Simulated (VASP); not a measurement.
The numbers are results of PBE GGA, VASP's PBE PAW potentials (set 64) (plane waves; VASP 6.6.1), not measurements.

Input for VASP

KPOINTS:
```
Automatic mesh
0
Gamma
7 5 1
0 0 0
```

**POSCAR**
```
CoSi2(110) slab
1
    3.7894947769     0.0000000000     0.0000000000
    0.0000000000     5.3591553989    -0.0000000000
   -0.0000000000    -0.0000000000    26.3661217082
Co Si
6 12
Direct
  0.0000000000   0.0000000000   0.3203430000
  0.5000000000   0.5000000000   0.3922060000
  0.0000000000   0.0000000000   0.4640690000
  0.5000000000   0.5000000000   0.5359310000
  0.0000000000   0.0000000000   0.6077940000
  0.5000000000   0.5000000000   0.6796570000
  0.5000000000   0.2500000000   0.3203430000
  0.0000000000   0.2500000000   0.3922060000
  0.0000000000   0.7500000000   0.3922060000
  0.5000000000   0.7500000000   0.3203430000
  0.5000000000   0.2500000000   0.4640690000
  0.0000000000   0.2500000000   0.5359310000
  0.0000000000   0.7500000000   0.5359310000
  0.5000000000   0.7500000000   0.4640690000
  0.5000000000   0.2500000000   0.6077940000
  0.0000000000   0.2500000000   0.6796570000
  0.0000000000   0.7500000000   0.6796570000
  0.5000000000   0.7500000000   0.6077940000
```

**INCAR**
```
SYSTEM = CoSi2(110) slab
PREC = Normal
ENCUT = 400
EDIFF = 1E-5
NELM = 100
ALGO = Normal
LREAL = Auto
LASPH = .TRUE.
ISMEAR = 1
SIGMA = 0.1
GGA = PE
LMAXMIX = 4
LWAVE = .TRUE.
LCHARG = .FALSE.
NELMIN = 4
LDIPOL = .TRUE.
IDIPOL = 3
DIPOL = 0.5 0.5 0.5
IBRION = 2
ISIF = 2
NSW = 50
EDIFFG = -0.03
```

POTCAR, in this order: Co Si (PBE.64 set). Program: vasp_std.

**Question.** Estimate the energy per atom (σ→0), band gap (on the k-mesh).

**Answer.** 
```json
{
 "energy per atom (σ→0)": "-597.8 kJ/mol of atoms",
 "band gap (on the k-mesh)": "none (metal, semimetal or under 0.01 eV)"
}
```

File OSZICAR:
```
...
DAV:   2    -0.111527983147E+03   -0.16516E-02   -0.11045E-02  2182   0.135E+00    0.402E-01
DAV:   3    -0.111526561966E+03    0.14212E-02   -0.56548E-03  2171   0.111E+00    0.487E-02
DAV:   4    -0.111526580993E+03   -0.19027E-04   -0.40840E-04  2105   0.134E-01    0.409E-02
DAV:   5    -0.111526596827E+03   -0.15834E-04   -0.27914E-04  2089   0.224E-01    0.580E-02
DAV:   6    -0.111526582633E+03    0.14194E-04   -0.26175E-04  1964   0.233E-01    0.399E-02
DAV:   7    -0.111526570496E+03    0.12138E-04   -0.11238E-04  1891   0.130E-01    0.144E-02
DAV:   8    -0.111526568010E+03    0.24855E-05   -0.14699E-05   904   0.413E-02
  12 F= -.11152657E+03 E0= -.11152922E+03  d E =-.675015E-03
```

The cell is a thin slab with vacuum, built from CoSi2 (fluorite): (110) face. The run is not spin-polarised, so no magnetic state was tried.
